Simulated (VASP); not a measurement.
# MnB4 (Im-3m) in VASP: a series of runs

Runs on MnB4. Level: PBE. Tasks: single point, relaxation of cell and atoms.

Everything below comes from runs of VASP 6.6.1. Logs are shortened: lines on timing, memory, paths and dates and some standing lists are left out, and cuts for length are marked.

### Step 1. The cell of the first run

Symmetry: Im-3m, No. 229, cubic system. Conventional cell: a = 4.453 Å, b = 4.453 Å, c = 4.453 Å, α = 90.00°, β = 90.00°, γ = 90.00°. Mn (site symmetry m-3m) has 8 B at 1.93 Å within 2.6 Å. B (site symmetry -3m) has 2 Mn at 1.93 Å and 6 B at 2.23 Å within 2.6 Å.

The cell was built from a structure type or drawn by symmetry, and may not be a known phase.

### Step 2. Single point, PBE, collinear spin, ferromagnetic start

INCAR

```
PREC = Accurate
ENCUT = 500
EDIFF = 1E-6
ISMEAR = 0
SIGMA = 0.1
LREAL = False
LASPH = True
NELM = 200
ALGO = Normal
ISIF = 2
LWAVE = False
LCHARG = True
ISPIN = 2
MAGMOM = 4 0 0 0 0
LORBIT = 11
LMAXMIX = 4
GGA = PE
LELF = True
LVHAR = True
NBANDS = 24
GGA_COMPAT = False
```

KPOINTS

```
regular mesh
0
Gamma
  6 6 6
```

POSCAR

```
MnB4
1.0
   -2.2263162236      2.2263162236      2.2263162236
    2.2263162236     -2.2263162236      2.2263162236
    2.2263162236      2.2263162236     -2.2263162236
Mn B
1 4
Direct
    0.0000000000      0.0000000000      0.0000000000
    0.5000000000      0.5000000000      0.5000000000
    0.0000000000      0.0000000000      0.5000000000
    0.0000000000      0.5000000000      0.0000000000
    0.5000000000      0.0000000000      0.0000000000
```

Potentials or basis: VASP PAW PBE potentials, release 64 (Mn_pv, B).

The run is started by

```sh
> cat potpaw_PBE.64/Mn_pv/POTCAR potpaw_PBE.64/B/POTCAR > POTCAR
> mpirun -np 1 vasp_std > vasp.out
```

OUTCAR:

```text
PREC = Accurate
   ENCUT = 500
   EDIFF = 1E-6
   ISMEAR = 0
   LREAL = False
   LASPH = True
   NELM = 200
   ISIF = 2
   ISPIN = 2
   LORBIT = 11
   GGA = PE

 ion  position               nearest neighbor table
   1  0.000  0.000  0.000-   2 1.93   3 1.93   4 1.93   5 1.93   3 1.93   4 1.93   5 1.93   2 1.93

   2  0.500  0.500  0.500-   1 1.93   1 1.93
   3  0.000  0.000  0.500-   1 1.93   1 1.93
   4  0.000  0.500  0.000-   1 1.93   1 1.93
   5  0.500  0.000  0.000-   1 1.93   1 1.93

  LATTYP: Found a body centered cubic cell.
 ALAT       =     4.4526324472

  Lattice vectors:

 A1 = (  -2.2263162236,   2.2263162236,   2.2263162236)
 A2 = (   2.2263162236,  -2.2263162236,   2.2263162236)
 A3 = (   2.2263162236,   2.2263162236,  -2.2263162236)

Analysis of symmetry for initial positions (statically):
=====================================================================
 Subroutine PRICEL returns:
 Original cell was already a primitive cell.

 Routine SETGRP: Setting up the symmetry group for a
 body centered cubic supercell.

 Subroutine GETGRP returns: Found 48 space group operations
 (whereof 48 operations were pure point group operations)
 out of a pool of 48 trial point group operations.

The static configuration has the point symmetry O_h .

Analysis of symmetry for dynamics (positions and initial velocities):
=====================================================================
 Subroutine PRICEL returns:
 Original cell was already a primitive cell.

 Routine SETGRP: Setting up the symmetry group for a
 body centered cubic supercell.

 Subroutine GETGRP returns: Found 48 space group operations
 (whereof 48 operations were pure point group operations)
 out of a pool of 48 trial point group operations.

The dynamic configuration has the point symmetry O_h .

Analysis of structural, dynamic, and magnetic symmetry:
=====================================================================
 Subroutine PRICEL returns:
 Original cell was already a primitive cell.

 Routine SETGRP: Setting up the symmetry group for a
 body centered cubic supercell.

 Subroutine GETGRP returns: Found 48 space group operations
 (whereof 48 operations were pure point group operations)
 out of a pool of 48 trial point group operations.

The overall configuration has the point symmetry O_h .

 Subroutine INISYM returns: Found 48 space group operations
 (whereof 48 operations are pure point group operations),
 and found     1 'primitive' translations

----------------------------------------------------------------------------------------

                                     Primitive cell

  volume of cell :      44.1388

  direct lattice vectors                    reciprocal lattice vectors
    -2.226316224  2.226316224  2.226316224     0.000000000  0.224586245  0.224586245
     2.226316224 -2.226316224  2.226316224     0.224586245  0.000000000  0.224586245
     2.226316224  2.226316224 -2.226316224     0.224586245  0.224586245  0.000000000

  length of vectors
     3.856092813  3.856092813  3.856092813     0.317612913  0.317612913  0.317612913

  position of ions in fractional coordinates (direct lattice)
     0.000000000  0.000000000  0.000000000
     0.500000000  0.500000000  0.500000000
     0.000000000  0.000000000  0.500000000
     0.000000000  0.500000000  0.000000000
     0.500000000  0.000000000  0.000000000

  ion indices of the primitive-cell ions
   primitive index   ion index
                 1           1
                 2           2
                 3           3
                 4           4
                 5           5

----------------------------------------------------------------------------------------

 KPOINTS: regular mesh

Automatic generation of k-mesh.
 Grid dimensions read from file:
 generate k-points for:    6    6    6

 Generating k-lattice:

  Cartesian coordinates                     Fractional coordinates (reciprocal lattice)
     0.000000000  0.037431041  0.037431041     0.166666667  0.000000000  0.000000000
     0.037431041  0.000000000  0.037431041     0.000000000  0.166666667  0.000000000
     0.037431041  0.037431041  0.000000000     0.000000000  0.000000000  0.166666667

  Length of vectors
     0.052935486  0.052935486  0.052935486

  Shift w.r.t. Gamma in fractional coordinates (k-lattice)
     0.000000000  0.000000000  0.000000000

 Subroutine IBZKPT returns following result:
 ===========================================

 Found     16 irreducible k-points:

 Following reciprocal coordinates:
            Coordinates               Weight
  0.000000  0.000000  0.000000      1.000000
  0.166667  0.000000  0.000000     12.000000
  0.333333  0.000000  0.000000     12.000000
  0.500000  0.000000  0.000000      6.000000
  0.166667  0.166667  0.000000     24.000000
  0.333333  0.166667  0.000000     48.000000
[... 8 lines left out ...]
  0.500000  0.500000  0.333333     12.000000
  0.500000  0.500000  0.500000      1.000000
   k-points           NKPTS =     16   k-points in BZ     NKDIM =     16   number of bands    NBANDS=     24
   number of dos      NEDOS =    301   number of ions     NIONS =      5
   total plane-waves  NPLWV =  21952
   dimension x,y,z NGX =    28 NGY =   28 NGZ =   28
   dimension x,y,z NGXF=    56 NGYF=   56 NGZF=   56
   ions per type =               1   4
   NGX,Y,Z   is equivalent  to a cutoff of  12.07, 12.07, 12.07 a.u.
   NGXF,Y,Z  is equivalent  to a cutoff of  24.14, 24.14, 24.14 a.u.
 SYSTEM =  unknown system
   PREC   = accura    normal or accurate (medium, high low for compatibility)
   ISTART =      0    job   : 0-new  1-cont  2-samecut
   ICHARG =      2    charge: 1-file 2-atom 10-const
   ISPIN  =      2    spin polarized calculation?
   LNONCOLLINEAR =      F non collinear calculations
   LSORBIT =      F    spin-orbit coupling
   LASPH  =      T    aspherical Exc in radial PAW
   ENCUT  =  500.0 eV  36.75 Ry    6.06 a.u.   7.03  7.03  7.03*2*pi/ulx,y,z
   NELM   =    200;   NELMIN=  2; NELMDL= -5     # of ELM steps
   EDIFF  = 0.1E-05   stopping-criterion for ELM
   LREAL  =      F    real-space projection
   EDIFFG = 0.1E-04   stopping-criterion for IOM
   NSW    =      0    number of steps for IOM
   IBRION =     -1    ionic relax: 0-MD 1-quasi-New 2-CG
   NFREE  =      0    steps in history (QN), initial steepest desc. (CG)
   ISIF   =      2    stress and relaxation
   ISYM   =      2    0-nonsym 1-usesym 2-fastsym
   POTIM  = 0.5000    time-step for ionic-motion
   TEBEG  =    0.0;   TEEND  =   0.0 temperature during run
   PSTRESS=    0.0 pullay stress
   NELECT =      25.0000    total number of electrons
   NUPDOWN=      -1.0000    fix difference up-down
   EMIN   =  10.00;   EMAX   =-10.00  energy-range for DOS
   EFERMI =   0.00;   METHOD = LEGACY
   ISMEAR =     0;   SIGMA  =   0.10  broadening in eV -4-tet -1-fermi 0-gaus
   EFERMI_NEDOS =   21; number of points for ismear=-14 and -15
   IALGO  =     38    algorithm
   IMIX   =      4    mixing-type and parameters
     AMIX     =   0.40;   BMIX     =  1.00
     AMIX_MAG =   1.60;   BMIX_MAG =  1.00
  volume/ion in A,a.u.               =       8.83        59.57
  Fermi-wavevector in a.u.,A,eV,Ry     =   1.354507  2.559647 24.962470  1.834690
  Thomas-Fermi vector in A             =   2.481673
   LORBIT       =     11    0 simple, 1 ext, 2 COOP (PROOUT), +10 PAW based schemes
   GGA     = PE    functional components
   LHFCALC =     F    Hartree Fock is set to
   AEXX    =    0.0000 exact exchange contribution
   IVDW    =     0    specifies the selected vdW correction
   LEPSILON=     F    determine dielectric tensor
   LRPA    =     F    only Hartree local field effects (RPA)
 spin polarized calculation
 Gauss-broadening in eV      SIGMA  =   0.10
  energy-cutoff  :      500.00
  volume of cell :       44.14
 maximum number of plane-waves:      1144
   NGX = 13   NGY = 13   NGZ = 13

 number of electron      25.0000009 magnetization       0.0008883

 number of electron      25.0000009 magnetization      -0.0001198

 Free energy of the ion-electron system (eV)
  ---------------------------------------------------
  ext. energy  EPLUGINS =         0.00000000
  ---------------------------------------------------
  free energy    TOTEN  =       -33.33724778 eV

  energy without entropy =      -33.32928596  energy(sigma->0) =      -33.33326687

 E-fermi :   6.9541     XC(G=0): -11.8686

 val. band max:        6.8369552525   @ k =   0.3333   0.0000   0.0000
 cond. band min:       7.0001152215   @ k =  -0.3333   0.3333   0.1667
 fundamental gap:      0.1631599690
 Fermi energy:         6.9541253530

 spin component 1

 k-point     1 :       0.0000    0.0000    0.0000
  band No.  band energies     occupation
      1     -41.7908      1.00000
      2     -41.7908      1.00000
      3     -41.7908      1.00000
      4      -6.3773      1.00000
      5       1.7774      1.00000
      6       1.7774      1.00000
[... 421 lines left out ...]
     23      18.7476      0.00000
     24      18.7476      0.00000
 Fermi energy:         6.9541253530

 spin component 2

 k-point     1 :       0.0000    0.0000    0.0000
  band No.  band energies     occupation
      1     -41.7910      1.00000
      2     -41.7910      1.00000
      3     -41.7910      1.00000
      4      -6.3773      1.00000
      5       1.7773      1.00000
      6       1.7773      1.00000
[... 421 lines left out ...]
     23      18.7475      0.00000
     24      18.7475      0.00000

------------------------ aborting loop because EDIFF is reached ----------------------------------------

  FORCE on cell =-STRESS in cart. coord.  units (eV):
  Direction    XX          YY          ZZ          XY          YZ          ZX
  --------------------------------------------------------------------------------------
  -------------------------------------------------------------------------------------
  Total       -0.0950659     -0.0950659     -0.0950659     -0.0000000     -0.0000000      0.0000000
  in kB       -3.4507595     -3.4507595     -3.4507595     -0.0000000     -0.0000000      0.0000000
  external PRESSURE =      -3.4507595 kB  Pullay stress =       0.0000000 kB

 VOLUME and BASIS-vectors are now :
 -----------------------------------------------------------------------------
  energy-cutoff  :      500.00
  volume of cell :       44.14
      direct lattice vectors                 reciprocal lattice vectors
    -2.226316224  2.226316224  2.226316224     0.000000000  0.224586245  0.224586245
     2.226316224 -2.226316224  2.226316224     0.224586245  0.000000000  0.224586245
     2.226316224  2.226316224 -2.226316224     0.224586245  0.224586245  0.000000000

 POSITION                                       TOTAL-FORCE (eV/Angst)
 -----------------------------------------------------------------------------------
      0.00000      0.00000      0.00000         0.000000      0.000000     -0.000000
      1.11316      1.11316      1.11316         0.000000      0.000000      0.000000
      1.11316      1.11316     -1.11316        -0.000000     -0.000000      0.000000
      1.11316     -1.11316      1.11316         0.000000      0.000000     -0.000000
     -1.11316      1.11316      1.11316        -0.000000     -0.000000      0.000000
 -----------------------------------------------------------------------------------
    total drift:                               -0.000000     -0.000000     -0.000000

  FREE ENERGIE OF THE ION-ELECTRON SYSTEM (eV)
  ---------------------------------------------------
  free  energy   TOTEN  =       -33.3372477843 eV

  energy  without entropy=      -33.3292859639  energy(sigma->0) =      -33.33326687

 total charge

# of ion       s       p       d       tot
------------------------------------------
    1        0.515   6.794   5.585  12.894
    2        0.720   0.983   0.000   1.702
    3        0.720   0.983   0.000   1.702
    4        0.720   0.983   0.000   1.702
    5        0.720   0.983   0.000   1.702
--------------------------------------------------
tot          3.394  10.725   5.585  19.704

 magnetization (x)

# of ion       s       p       d       tot
------------------------------------------
    1       -0.000  -0.000  -0.000  -0.000
    2        0.000   0.000   0.000   0.000
    3        0.000   0.000   0.000   0.000
    4        0.000   0.000   0.000   0.000
    5        0.000   0.000   0.000   0.000
--------------------------------------------------
tot          0.000   0.000  -0.000  -0.000
```

Wall time 67 s (1 thread of Intel Xeon 8259CL, shared host); peak memory 0.18 GiB.

What came out:

| Item | Value |
| --- | --- |
| Free energy | -33.3372 eV |
| Pressure | -0.3 GPa |
| Net moment | 0.00 μB per cell |
| Valence electrons inside the program's atomic spheres | Mn 12.89; B 1.70 |

Levels at points of the mesh, in eV from the Fermi level:
Spin up:
| k point | band 10 | band 11 | band 12 | band 13 | band 14 | band 15 |
| --- | --- | --- | --- | --- | --- | --- |
| (0.00, 0.00, 0.00) | -2.80 | -2.39 | -2.39 | -2.39 | -2.03 | -2.03 |
| (0.50, 0.00, 0.00) | -3.61 | -3.14 | -2.97 | 0.60 | 1.37 | 1.52 |
| (0.50, 0.50, 0.50) | -4.59 | -4.59 | -4.59 | 0.79 | 0.79 | 4.19 |
Spin down:
| k point | band 8 | band 9 | band 10 | band 11 | band 12 | band 13 | band 14 | band 15 | band 16 | band 17 |
| --- | --- | --- | --- | --- | --- | --- | --- | --- | --- | --- |
| (0.00, 0.00, 0.00) | -2.80 | -2.80 | -2.80 | -2.39 | -2.39 | -2.39 | -2.03 | -2.03 | 4.19 | 4.19 |
| (0.50, 0.00, 0.00) | -4.69 | -4.02 | -3.61 | -3.14 | -2.97 | 0.60 | 1.37 | 1.52 | 3.33 | 3.40 |
| (0.50, 0.50, 0.50) | -7.23 | -6.84 | -4.59 | -4.59 | -4.59 | 0.79 | 0.79 | 4.19 | 4.19 | 4.19 |

### Step 3. Single point, PBE, collinear spin, ferromagnetic start

This run uses another cell than the first one, of 9.99 Å³/atom.

INCAR

```
PREC = Accurate
ENCUT = 500
EDIFF = 1E-6
ISMEAR = 0
SIGMA = 0.1
LREAL = F
LASPH = T
NELM = 200
ALGO = Normal
ISIF = 2
LWAVE = F
LCHARG = T
ISPIN = 2
MAGMOM = 4 0 0 0 0
LORBIT = 11
LMAXMIX = 4
GGA = PE
LELF = T
LVHAR = T
NBANDS = 24
GGA_COMPAT = F
```

KPOINTS

```
Automatic mesh
0
Gamma
  6 6 6
```

POSCAR: that of step 2 with these lines changed.

```diff
@@ -2,5 +2,5 @@
 1.0
-   -2.2263162236      2.2263162236      2.2263162236
-    2.2263162236     -2.2263162236      2.2263162236
-    2.2263162236      2.2263162236     -2.2263162236
+   -2.3197976500      2.3197976500      2.3197976500
+    2.3197976500     -2.3197976500      2.3197976500
+    2.3197976500      2.3197976500     -2.3197976500
 Mn B
```

Potentials or basis: VASP PAW PBE potentials, release 64 (Mn_pv, B).

The run is started by

```sh
> cat potpaw_PBE.64/Mn_pv/POTCAR potpaw_PBE.64/B/POTCAR > POTCAR
> mpirun -np 1 vasp_std > vasp.out
```

It took 89 s on 1 thread of Intel Xeon 8259CL, shared host; peak memory 0.2 GiB.

Results (log left out):

- Free energy: -32.8896 eV
- Pressure: -22.2 GPa
- Net moment: 0.00 μB per cell
- Valence electrons inside the program's atomic spheres: Mn 12.51; B 1.60

Levels at points of the mesh, in eV from the Fermi level:
Spin up:
| k point | band 8 | band 9 | band 10 | band 11 | band 12 | band 13 | band 14 | band 15 | band 16 | band 17 |
| --- | --- | --- | --- | --- | --- | --- | --- | --- | --- | --- |
| (0.00, 0.00, 0.00) | -2.67 | -2.67 | -2.67 | -2.04 | -2.04 | -2.04 | -1.75 | -1.75 | 3.27 | 3.27 |
| (0.50, 0.00, 0.00) | -4.70 | -3.57 | -3.24 | -2.78 | -2.58 | 0.52 | 1.15 | 1.27 | 2.97 | 2.97 |
| (0.50, 0.50, 0.50) | -6.58 | -6.43 | -4.07 | -4.07 | -4.07 | 0.62 | 0.62 | 3.70 | 3.70 | 3.70 |
Spin down:
```tsv
k point	band 8	band 9	band 10	band 11	band 12	band 13	band 14	band 15	band 16	band 17
(0.00, 0.00, 0.00)	-2.67	-2.67	-2.67	-2.04	-2.04	-2.04	-1.75	-1.75	3.27	3.27
(0.50, 0.00, 0.00)	-4.70	-3.57	-3.24	-2.78	-2.58	0.52	1.15	1.27	2.97	2.97
(0.50, 0.50, 0.50)	-6.58	-6.43	-4.07	-4.07	-4.07	0.62	0.62	3.70	3.70	3.70
```

Caveat: the cell stands under tension.

### Step 4. Single point, PBE

INCAR

```
SYSTEM = MnB4
  PREC = Accurate
  ENCUT = 500
  EDIFF = 1E-6
  ISMEAR = 0
  SIGMA = 0.1
  LREAL = .False.
  LASPH = .True.
  NELM = 120
  ALGO = Normal
  ISIF = 2
  LWAVE = .False.
  LCHARG = .False.
  GGA = PE
  NBANDS = 20
  GGA_COMPAT = .False.
```

KPOINTS

```
Automatic mesh
0
Gamma
  12 12 12
  0 0 0
```

POSCAR: that of step 3 with these lines changed.

```diff
@@ -2,5 +2,5 @@
 1.0
-   -2.3197976500      2.3197976500      2.3197976500
-    2.3197976500     -2.3197976500      2.3197976500
-    2.3197976500      2.3197976500     -2.3197976500
+   -2.2257148593      2.2257148593      2.2257148593
+    2.2257148593     -2.2257148593      2.2257148593
+    2.2257148593      2.2257148593     -2.2257148593
 Mn B
```

The run is started by

```sh
> cat potpaw_PBE.64/Mn_pv/POTCAR potpaw_PBE.64/B/POTCAR > POTCAR
> mpirun -np 1 vasp_std > vasp.out
```

Wall time 91 s (1 thread of Intel Xeon 8259CL, shared host); peak memory 0.19 GiB.

It converged, with:

- Free energy: -33.3363 eV
- Pressure: -0.4 GPa
- Band gap on the k mesh: zero (an odd number of electrons rules out a gap without spin polarisation)

Levels at points of the mesh, in eV from the Fermi level:
| k point | band 10 | band 11 | band 12 | band 13 | band 14 | band 15 |
| --- | --- | --- | --- | --- | --- | --- |
| (0.00, 0.00, 0.00) | -2.70 | -2.30 | -2.30 | -2.30 | -1.94 | -1.94 |
| (0.50, 0.00, 0.00) | -3.52 | -3.05 | -2.88 | 0.70 | 1.47 | 1.61 |
| (0.50, 0.50, 0.50) | -4.50 | -4.50 | -4.50 | 0.88 | 0.88 | 4.29 |

Caveat: the run has no spin polarisation. Spin polarisation is off, so any magnetic state and its effect on volume and gap are missing.

### Step 5. Single point, PBE

INCAR

```
ALGO = Normal
EDIFF = 1E-6
ENCUT = 500
GGA = PE
GGA_COMPAT = False
ISIF = 2
ISMEAR = 0
LASPH = True
LCHARG = True
LELF = True
LREAL = False
LVHAR = True
LWAVE = False
NBANDS = 36
NELM = 120
PREC = Accurate
SIGMA = 0.2
```

KPOINTS

```
k-points
0
Gamma
  6 6 4
```

POSCAR

```
MnB4
1.0
    2.2257148593     -2.2257148593      2.2257148593
    2.2257148593      2.2257148593     -2.2257148593
    0.0000000000      4.4514297187      4.4514297187
Mn B
2 8
Direct
    0.5000000000      0.5000000000      0.5000000000
    0.0000000000      0.0000000000      0.0000000000
    0.2500000000      0.2500000000      0.2500000000
    0.7500000000      0.7500000000      0.7500000000
    0.0000000000      0.5000000000      1.0000000000
    0.5000000000      1.0000000000      0.5000000000
    0.5000000000      0.0000000000      1.0000000000
    1.0000000000      0.5000000000      0.5000000000
    0.7500000000      0.7500000000      0.2500000000
    0.2500000000      0.2500000000      0.7500000000
```

The run is started by

```sh
> cat potpaw_PBE.64/Mn_pv/POTCAR potpaw_PBE.64/B/POTCAR > POTCAR
> mpirun -np 1 vasp_std > vasp.out
```

Wall time 2.9 min (1 thread of Intel Xeon 8259CL, shared host); peak memory 0.24 GiB.

It converged, with:

```yaml
Free_energy: -66.6932 eV
Pressure: -0.2 GPa
Band_gap_on_the_k_mesh: zero (bands 25 and 26 overlap by 2.68 eV)
```

Levels at points of the mesh, in eV from the Fermi level:
| k point | band 20 | band 21 | band 22 | band 23 | band 24 | band 25 | band 26 | band 27 | band 28 | band 29 |
| --- | --- | --- | --- | --- | --- | --- | --- | --- | --- | --- |
| (0.00, 0.00, 0.00) | -2.74 | -2.74 | -2.73 | -2.34 | -2.34 | -2.33 | -1.97 | -1.97 | 0.67 | 1.44 |
| (0.50, 0.00, 0.00) | -3.36 | -3.24 | -3.24 | -2.50 | -2.50 | 0.12 | 0.12 | 1.53 | 1.53 | 2.07 |
| (0.50, 0.50, 0.00) | -4.52 | -3.96 | -3.55 | -3.08 | -2.91 | 0.67 | 0.86 | 0.86 | 1.44 | 1.59 |
| (0.00, 0.00, 0.50) | -3.20 | -3.17 | -3.17 | -2.83 | -2.83 | -0.61 | -0.61 | -0.39 | -0.39 | 0.23 |
| (0.50, 0.00, 0.50) | -3.55 | -3.08 | -3.08 | -2.91 | -2.91 | 0.67 | 0.67 | 1.44 | 1.44 | 1.59 |
| (0.50, 0.50, 0.50) | -4.51 | -4.26 | -4.26 | -3.31 | -3.31 | 0.63 | 0.63 | 1.16 | 1.16 | 2.35 |

Caveat: the run has no spin polarisation.

[end of part 1 of 2]
